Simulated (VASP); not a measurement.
Level of theory: HSE06 screened hybrid, VASP's PBE PAW potentials (set 64) (plane waves; VASP).

A VASP calculation is set up with these files.

**INCAR**
```
SYSTEM = K2S
PREC = Accurate
ENCUT = 300
EDIFF = 1E-05
NELM = 100
ALGO = Normal
LREAL = .FALSE.
LASPH = .TRUE.
ISMEAR = 0
SIGMA = 0.01
GGA = PE
HFSCREEN = 0.2
AEXX = 0.25
LHFCALC = .TRUE.
PRECFOCK = Fast
ISYM = 3
LWAVE = .FALSE.
LCHARG = .FALSE.
ISIF = 2
```

### KPOINTS
```
Automatic mesh
0
Gamma
4 4 4
0 0 0
```

### POSCAR
```
K2S
1
    0.0000000000     3.6554140000     3.6554140000
    3.6554140000     0.0000000000     3.6554140000
    3.6554140000     3.6554140000     0.0000000000
K S
2 1
Direct
  0.7500000000   0.7500000000   0.7500000000
  0.2500000000   0.2500000000   0.2500000000
  0.0000000000   0.0000000000   0.0000000000
```

POTCAR, in this order: K_sv S (PBE.64 set). Program: vasp_std.

The run wrote:

### OSZICAR
```
       N       E                     dE             d eps       ncg     rms          rms(c)
DAV:   1    -0.418810919902E+03   -0.41881E+03   -0.86000E+03   264   0.861E+02
DAV:   2    -0.538926674539E+03   -0.12012E+03   -0.11742E+03   312   0.271E+02
DAV:   3    -0.547743829960E+03   -0.88172E+01   -0.88007E+01   496   0.558E+01
DAV:   4    -0.547891089722E+03   -0.14726E+00   -0.14725E+00   376   0.713E+00
DAV:   5    -0.125506297169E+02    0.53534E+03   -0.48580E+00   304   0.268E+01    0.533E+00
DAV:   6    -0.108570252255E+02    0.16936E+01   -0.45734E+00   256   0.102E+01    0.425E+00
DAV:   7    -0.108367649742E+02    0.20260E-01   -0.19401E+00   256   0.516E+00    0.461E+00
DAV:   8    -0.108612923889E+02   -0.24527E-01   -0.16617E-01   328   0.167E+00    0.326E+00
DAV:   9    -0.108506322431E+02    0.10660E-01   -0.20394E-02   360   0.711E-01    0.157E+00
DAV:  10    -0.108505764656E+02    0.55777E-04   -0.87219E-03   336   0.444E-01    0.691E-01
DAV:  11    -0.108521903400E+02   -0.16139E-02   -0.14412E-03   304   0.236E-01    0.382E-01
DAV:  12    -0.108535158765E+02   -0.13255E-02   -0.65485E-04   288   0.154E-01    0.258E-01
DAV:  13    -0.108545375501E+02   -0.10217E-02   -0.43957E-04   256   0.110E-01    0.184E-01
DAV:  14    -0.108552404260E+02   -0.70288E-03   -0.23970E-04   272   0.762E-02    0.132E-01
DAV:  15    -0.108556874347E+02   -0.44701E-03   -0.12711E-04   216   0.542E-02    0.933E-02
DAV:  16    -0.108559609359E+02   -0.27350E-03   -0.74032E-05   200   0.407E-02    0.666E-02
DAV:  17    -0.108561254594E+02   -0.16452E-03   -0.44245E-05   200   0.301E-02    0.471E-02
DAV:  18    -0.108562232340E+02   -0.97775E-04   -0.27058E-05   216   0.223E-02    0.331E-02
DAV:  19    -0.108562808809E+02   -0.57647E-04   -0.16218E-05   192   0.168E-02    0.229E-02
DAV:  20    -0.108563146250E+02   -0.33744E-04   -0.97150E-06   208   0.125E-02    0.159E-02
DAV:  21    -0.108563342976E+02   -0.19673E-04   -0.57419E-06   200   0.941E-03    0.110E-02
DAV:  22    -0.108563456858E+02   -0.11388E-04   -0.33855E-06   208   0.706E-03    0.760E-03
DAV:  23    -0.108563522664E+02   -0.65806E-05   -0.19744E-06   192   0.530E-03
   1 F= -.10856352E+02 E0= -.10856352E+02  d E =-.229377E-17
```

**OUTCAR**
```
------------------------ aborting loop because EDIFF is reached ----------------------------------------
  FORCE on cell =-STRESS in cart. coord.  units (eV):
  Direction    XX          YY          ZZ          XY          YZ          ZX
  --------------------------------------------------------------------------------------
  Total        0.4898333      0.4898333      0.4898333     -0.0000000     -0.0000000      0.0000000
  in kB        8.0337652      8.0337652      8.0337652     -0.0000000     -0.0000000      0.0000000
  external PRESSURE =       8.0337652 kB  Pullay stress =       0.0000000 kB
  volume of cell :       97.69
      direct lattice vectors                 reciprocal lattice vectors
     0.000000000  3.655414000  3.655414000    -0.136783412  0.136783412  0.136783412
     3.655414000  0.000000000  3.655414000     0.136783412 -0.136783412  0.136783412
     3.655414000  3.655414000  0.000000000     0.136783412  0.136783412 -0.136783412
  FREE ENERGIE OF THE ION-ELECTRON SYSTEM (eV)
  ---------------------------------------------------
  free  energy   TOTEN  =       -10.8563522664 eV

  energy  without entropy=      -10.8563522664  energy(sigma->0) =      -10.85635227

  exchange ACFDT corr.  =         0.00000000  see jH, gK, PRB 81, 115126
```
(Selected blocks of OUTCAR.)

**OUTCAR**
```
 val. band max:       -0.9255308037   @ k =   0.5000   0.5000   0.0000

 cond. band min:       2.5112356062   @ k =   0.0000   0.0000   0.0000


 Fermi energy:        -0.8680320686

 k-point     1 :       0.0000    0.0000    0.0000
  band No.  band energies     occupation
      1     -32.4308      2.00000
      2     -32.3317      2.00000
      3     -14.6783      2.00000
      4     -14.6783      2.00000
      5     -14.6782      2.00000
      6     -14.4096      2.00000
      7     -14.4096      2.00000
      8     -14.4095      2.00000
      9     -11.5735      2.00000
     10      -1.1469      2.00000
     11      -1.1469      2.00000
     12      -1.1469      2.00000
     13       2.5112      0.00000
     14       5.8120      0.00000
     15       5.8120      0.00000
     16       8.0084      0.00000

 k-point     2 :       0.2500    0.0000    0.0000
  band No.  band energies     occupation
      1     -32.4156      2.00000
      2     -32.3456      2.00000
      3     -14.6746      2.00000
      4     -14.6450      2.00000
      5     -14.6450      2.00000
      6     -14.5162      2.00000
      7     -14.4540      2.00000
      8     -14.4539      2.00000
      9     -11.4301      2.00000
     10      -1.4351      2.00000
     11      -1.0754      2.00000
     12      -1.0754      2.00000
     13       3.6083      0.00000
     14       5.9016      0.00000
     15       5.9016      0.00000
     16       6.8752      0.00000

 k-point     3 :       0.5000    0.0000    0.0000
  band No.  band energies     occupation
      1     -32.3800      2.00000
      2     -32.3799      2.00000
      3     -14.7043      2.00000
      4     -14.5793      2.00000
      5     -14.5626      2.00000
      6     -14.5626      2.00000
      7     -14.5467      2.00000
      8     -14.5467      2.00000
      9     -11.3010      2.00000
     10      -1.5871      2.00000
     11      -1.0028      2.00000
     12      -1.0028      2.00000
     13       4.9053      0.00000
...
```

At this cut-off the stress carries a Pulay error, which pulls relaxed volumes low.

The structure comes from a computed database's K2S entry; how it stands against other phases isn't given here. The cell was not relaxed at this level. The run is one of a series of settings (EDIFF = 1E-05 against the base run), some of them coarse on purpose.
